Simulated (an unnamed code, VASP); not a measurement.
# BP: VASP beside the unnamed code

One calculation is typed for both programs; each brings its own data sets. How far apart do they land? The cell is taken from a series of runs on this material, whose earlier steps may have relaxed, scaled, displaced or heated it; both programs get it as it stands.

Calculated with the unnamed code; plane waves, with VASP 6.6.1 beside it; PBE.

### 1. The starting structure

The cell holds 2 atoms: 1 B and 1 P. Cell: a = 3.262 Å, b = 3.226 Å, c = 23.200 Å, α = 90.0°, β = 90.0°, γ = 120.4°. Vacuum lies along c.

### 2. VASP: G0W0 gap, PBE

Quasiparticle shifts depend on high empty states and on the cores, so they are the hardest test of two PAW sets.

Lines of VASP's logs that name or quote its potential files are left out.

The run reads the wave functions of an earlier VASP run, which isn't shown here.

Contents of INCAR:

```
SYSTEM = BP
PREC = Accurate
ENCUT = 340
ISMEAR = 0
SIGMA = 0.01
LREAL = .FALSE.
GGA = PE
NBANDS = 222
ALGO = EVGW0
NELMGW = 1
ENCUTGW = 60
NOMEGA = 64
PRECFOCK = Fast
NBANDSGW = 12
LWAVE = .FALSE.
LCHARG = .FALSE.
```

Contents of POSCAR:

```
BP
1.0
    3.2616510392      0.0000000000      0.0000000000
   -1.6308255196      2.7829287273      0.0000000000
    0.0000000000      0.0000000000     23.2000000000
B P
1 1
Direct
    0.3327852014      0.6655704028      0.5000000000
    0.6672147986      0.3344295972      0.5000000000
```

Contents of KPOINTS:

```
Automatic mesh
0
Gamma
6 6 1
0 0 0
```

PAW data sets: B_GW and P_GW (PBE family, release 64).

On the command line:

```bash
$ export OMP_NUM_THREADS=3
$ mpirun -np 1 vasp_std
```

Numbers of over 12 decimals in the logs are rounded to 6 here.

The program printed:

```text
[banner, memory and clock lines left out]
running    1 mpi-ranks, on    1 nodes
 distrk:  each k-point on    1 cores,    1 groups
 distr:  one band on    1 cores,    1 groups
 Offloading initialized ...    1 GPUs detected
 POSCAR found type information on POSCAR B P
 POSCAR found :  2 types and       2 ions
|                                                                             |
|           W    W    AA    RRRRR   N    N  II  N    N   GGGG   !!!           |
|           W    W   A  A   R    R  NN   N  II  NN   N  G    G  !!!           |
|           W    W  A    A  R    R  N N  N  II  N N  N  G       !!!           |
|           W WW W  AAAAAA  RRRRR   N  N N  II  N  N N  G  GGG   !            |
|           WW  WW  A    A  R   R   N   NN  II  N   NN  G    G                |
|           W    W  A    A  R    R  N    N  II  N    N   GGGG   !!!           |
|                                                                             |
|     The default for ENCUTGWSOFT is different in this version of VASP.       |
|     please manually set ENCUTGWSOFT =60 in the INCAR file.                  |
|                                                                             |

 LDA part: xc-table for (Slater+PW92), standard interpolation
 found WAVECAR, reading the header
 POSCAR, INCAR and KPOINTS ok, starting setup
 FFT: planning ... GRIDC
 FFT: planning ... GRID_SOFT
 FFT: planning ... GRID
 reading WAVECAR
 the WAVECAR file was read successfully
 initial charge from wavefunction

 The Fermi energy was updated, please check that it is located mid-gap
 values below the HOMO (VB) or above the LUMO (CB) will cause erroneous energies
 E-fermi :  -3.3592

 calculate exact exchange contribution
 the WAVEDER file was read successfully
energies w=
    0.000    0.000    0.350    0.000    0.700    0.000    1.048    0.000
    1.394    0.000    1.736    0.000    2.076    0.000    2.411    0.000
    2.743    0.000    3.070    0.000    3.393    0.000    3.711    0.000
    4.025    0.000    4.335    0.000    4.641    0.000    4.943    0.000
    5.242    0.000    5.538    0.000    5.833    0.000    6.125    0.000
    6.416    0.000    6.706    0.000    6.997    0.000    7.288    0.000
    7.580    0.000    7.875    0.000    8.172    0.000    8.473    0.000
    8.778    0.000    9.089    0.000    9.406    0.000    9.731    0.000
   10.065    0.000   10.409    0.000   10.765    0.000   11.134    0.000
   11.518    0.000   11.919    0.000   12.340    0.000   12.784    0.000
   13.253    0.000   13.751    0.000   14.282    0.000   14.852    0.000
   15.467    0.000   16.132    0.000   16.857    0.000   17.652    0.000
   18.529    0.000   19.503    0.000   20.594    0.000   21.827    0.000
   23.232    0.000   24.850    0.000   26.736    0.000   28.963    0.000
   31.634    0.000   34.898    0.000   38.975    0.000   44.209    0.000
   51.166    0.000   60.855    0.000   75.250    0.000   98.829    0.000
 responsefunction array rank=     240
 LDA part: xc-table for (Slater+PW92), standard interpolation

 allocating  64 responsefunctions rank=   240
 shmem allocating  64 responsefunctions rank=   240
 response function shared by NCSHMEM nodes    1
 Doing            64  frequencies on each core in blocks of            64
NQ=   1    0.0000    0.0000    0.0000,
|.........|.........|.........|.........|.........|.........|.........|.........
 performed        132000 updates of chi_q(r,r)
 total number of BLAS operations         47.93 Gflops
NQ=   2    0.1667    0.0000    0.0000,
|.........|.........|.........|.........|.........|.........|.........|.........
 performed        386000 updates of chi_q(r,r)
 total number of BLAS operations        136.89 Gflops
NQ=   3    0.3333    0.0000    0.0000,
|.........|.........|.........|.........|.........|.........|.........|.........
 performed        640000 updates of chi_q(r,r)
 total number of BLAS operations        231.04 Gflops
NQ=   4    0.5000    0.0000    0.0000,
|.........|.........|.........|.........|.........|.........|.........|.........
 performed        820000 updates of chi_q(r,r)
 total number of BLAS operations        296.99 Gflops
NQ=   5    0.0000    0.1667    0.0000,
|.........|.........|.........|.........|.........|.........|.........|.........
 performed        994000 updates of chi_q(r,r)
 total number of BLAS operations        359.20 Gflops
NQ=   6    0.1667    0.1667    0.0000,
|.........|.........|.........|.........|.........|.........|.........|.........
 performed       1248000 updates of chi_q(r,r)
 total number of BLAS operations        457.78 Gflops
NQ=   7    0.3333    0.1667    0.0000,
|.........|.........|.........|.........|.........|.........|.........|.........
 performed       1502000 updates of chi_q(r,r)
 total number of BLAS operations        569.30 Gflops
NQ=   8    0.5000    0.1667    0.0000,
|.........|.........|.........|.........|.........|.........|.........|.........
 performed       1756000 updates of chi_q(r,r)
 total number of BLAS operations        678.93 Gflops
NQ=   9   -0.3333    0.1667    0.0000,
|.........|.........|.........|.........|.........|.........|.........|.........
 performed       1946000 updates of chi_q(r,r)
 total number of BLAS operations        752.75 Gflops
NQ=  10    0.0000    0.3333    0.0000,
|.........|.........|.........|.........|.........|.........|.........|.........
 performed       2120000 updates of chi_q(r,r)
 total number of BLAS operations        820.38 Gflops
NQ=  11    0.1667    0.3333    0.0000,
|.........|.........|.........|.........|.........|.........|.........|.........
 performed       2374000 updates of chi_q(r,r)
 total number of BLAS operations        933.82 Gflops
NQ=  12    0.3333    0.3333    0.0000,
|.........|.........|.........|.........|.........|.........|.........|.........
 performed       2564000 updates of chi_q(r,r)
 total number of BLAS operations       1021.67 Gflops
NQ=  13    0.0000    0.5000    0.0000,
|.........|.........|.........|.........|.........|.........|.........|.........
 performed       2696000 updates of chi_q(r,r)
 total number of BLAS operations       1070.05 Gflops
 resolving degeneracies of screened two electron integrals

 calculate QP shifts <psi_nk| G(iteration)W_0 |psi_nk>: iteration 1
 entering main loop
```

Parts of OUTCAR (step 2):

```text
ion  position               nearest neighbor table
   1  0.333  0.666  0.500-   2 1.86   2 1.87   2 1.87
   2  0.667  0.334  0.500-   1 1.86   1 1.87   1 1.87

  LATTYP: Found a base centered orthorhombic cell.
 ALAT       =     3.2616510392
 B/A-ratio  =     1.7064539976
 C/A-ratio  =     7.1129620309

 Subroutine GETGRP returns: Found  4 space group operations
 (whereof  4 operations were pure point group operations)

The static configuration has the point symmetry C_2v.

 Found     13 irreducible k-points:

   k-points           NKPTS =     13   k-points in BZ     NKDIM =     36   number of bands    NBANDS=    222

   dimension x,y,z NGX =    20 NGY =   20 NGZ =  140
   dimension x,y,z NGXF=    40 NGYF=   40 NGZF=  280

   ENCUT  =  340.0 eV  24.99 Ry    5.00 a.u.   4.90  4.85 34.88*2*pi/ulx,y,z

   NELECT =       8.0000    total number of electrons

  energy-cutoff  :      340.00
  volume of cell :      210.59
      direct lattice vectors                 reciprocal lattice vectors
     3.261651039  0.000000000  0.000000000     0.306593191  0.179666836 -0.000000000
    -1.630825520  2.782928727  0.000000000     0.000000000  0.359333673  0.000000000
     0.000000000  0.000000000 23.200000000     0.000000000 -0.000000000  0.043103448

 k-points in reciprocal lattice and weights: Automatic mesh
   0.00000000  0.00000000  0.00000000       0.028
   0.16666667  0.00000000  0.00000000       0.111
   0.33333333  0.00000000  0.00000000       0.111
   0.50000000  0.00000000  0.00000000       0.056
   0.00000000  0.16666667  0.00000000       0.056
   0.16666667  0.16666667  0.00000000       0.111
   0.33333333  0.16666667  0.00000000       0.111
   0.50000000  0.16666667  0.00000000       0.111
  -0.33333333  0.16666667  0.00000000       0.056
   0.00000000  0.33333333  0.00000000       0.056
   0.16666667  0.33333333  0.00000000       0.111
   0.33333333  0.33333333  0.00000000       0.056
   0.00000000  0.50000000  0.00000000       0.028

 E-fermi :  -3.3592

 QP shifts <psi_nk| G(iteration)W_0 |psi_nk>: iteration 1
 for sc-GW calculations column KS-energies equals QP-energies in previous step
 and V_xc(KS)=  KS-energies - (<T + V_ion + V_H > + <T+V_H+V_ion>^1  + <V_x>^1)
 k-point   1 :       0.0000    0.0000    0.0000
  band No.  KS-energies  QP-energies   sigma(KS)   V_xc(KS)     V^pw_x(r,r')   Z            occupation Imag(sigma)
      1     -17.3834     -17.7102     -12.7997     -12.2549     -20.1525       0.5999       2.0000       1.3199
      2      -7.8593      -8.3279     -10.8200     -10.0960     -13.8912       0.6472       2.0000       0.3256
      3      -5.5562      -5.9037     -13.9297     -13.4425     -16.0411       0.7134       2.0000       0.0537
      4      -5.4190      -5.7644     -13.9595     -13.4756     -16.0691       0.7138       2.0000       0.0535
      5      -0.0147       0.0346      -4.0973      -4.1614      -1.5676       0.7690       0.0000      -0.0632
      6       0.7063       1.7274     -10.3648     -11.8289      -6.3668       0.6974       0.0000      -0.0911
      7       0.8019       1.7997     -10.3358     -11.7830      -6.2735       0.6895       0.0000      -0.0996
      8       1.1006       0.7611      -1.8583      -1.4461      -0.2865       0.8237       0.0000      -0.0470
    ...

 k-point   2 :       0.1667    0.0000    0.0000
  band No.  KS-energies  QP-energies   sigma(KS)   V_xc(KS)     V^pw_x(r,r')   Z            occupation Imag(sigma)
      1     -16.9752     -17.2911     -12.8191     -12.2940     -20.0132       0.6014       2.0000       1.2398
      2      -7.4160      -7.8435     -10.8447     -10.1507     -13.6578       0.6160       2.0000       0.2432
      3      -7.3174      -7.7014     -13.6064     -13.0377     -16.3239       0.6751       2.0000       0.1094
      4      -6.1009      -6.4785     -13.7887     -13.2524     -16.0640       0.7040       2.0000       0.0637
      5       0.1157       1.0026      -9.6611     -10.9216      -5.8748       0.7036       0.0000      -0.0857
      6       0.5679       0.6714      -4.4119      -4.5473      -1.7804       0.7644       0.0000      -0.0675
      7       1.6137       1.2864      -1.9201      -1.5212      -0.3023       0.8205       0.0000      -0.0512
      8       1.9320       1.2385      -1.0827      -0.2739      -0.0874       0.8575       0.0000      -0.0367
    ...

 k-point   3 :       0.3333    0.0000    0.0000
  band No.  KS-energies  QP-energies   sigma(KS)   V_xc(KS)     V^pw_x(r,r')   Z            occupation Imag(sigma)
      1     -15.8198     -16.1838     -12.9959     -12.4341     -19.6326       0.6480       2.0000       1.1262
      2     -10.2626     -10.6728     -13.2130     -12.5725     -17.2646       0.6404       2.0000       0.3686
      3      -7.0119      -7.4252     -13.6626     -13.0594     -16.2662       0.6852       2.0000       0.0773
      4      -6.1506      -6.5779     -11.0062     -10.3472     -12.9451       0.6485       2.0000       0.1237
      5      -0.6441       0.2622     -10.0653     -11.3410      -6.3121       0.7104       0.0000      -0.0778
      6      -0.3485       0.2654      -9.7073     -10.6269      -5.7416       0.6675       0.0000      -0.1748
      7       2.0199       2.0507      -4.0687      -4.1095      -1.3607       0.7537       0.0000      -0.0908
      8       3.1638       2.8552      -2.0386      -1.6601      -0.3227       0.8154       0.0000      -0.0669
    ...

 k-point   4 :       0.5000    0.0000    0.0000
  band No.  KS-energies  QP-energies   sigma(KS)   V_xc(KS)     V^pw_x(r,r')   Z            occupation Imag(sigma)
      1     -14.6939     -15.1344     -13.3186     -12.6938     -19.3461       0.7049       2.0000       1.0495
      2     -12.0689     -12.5327     -12.9245     -12.2114     -17.7974       0.6504       2.0000       0.5421
      3      -7.3673      -7.7888     -13.6317     -13.0039     -16.3732       0.6715       2.0000       0.0791
      4      -4.8670      -5.2662     -11.3145     -10.7367     -12.4526       0.6909       2.0000       0.0566
      5      -2.3423      -1.7866      -9.3029     -10.0926      -6.3195       0.7037       0.0000      -0.0684
      6      -0.9597      -0.0721     -10.0215     -11.2624      -6.3283       0.7153       0.0000      -0.0759
      7       3.9621       4.1925      -5.6314      -5.9456      -2.1496       0.7335       0.0000      -0.2124
      8       4.9070       4.8167      -3.4740      -3.3551      -0.7880       0.7592       0.0000      -0.1673
    ...

[... 4 further parts left out ...]
```

(Part 1 of 2 ends here.)

[Lines on the potential files, build, host, timing and source positions are cut from VASP's logs without a mark.]

[Logs are printed without paths, hosts, clocks, repeated set-up lines and the standing remarks that a program may print on its own settings, such as how far it seeks lower states.]

[Hosts, paths, dates, database ids (printed as entryN), source tags and the programs' standing remarks are cut or masked in the printed files.]

[VASP runs that did not converge can be left out without a line of their own.]
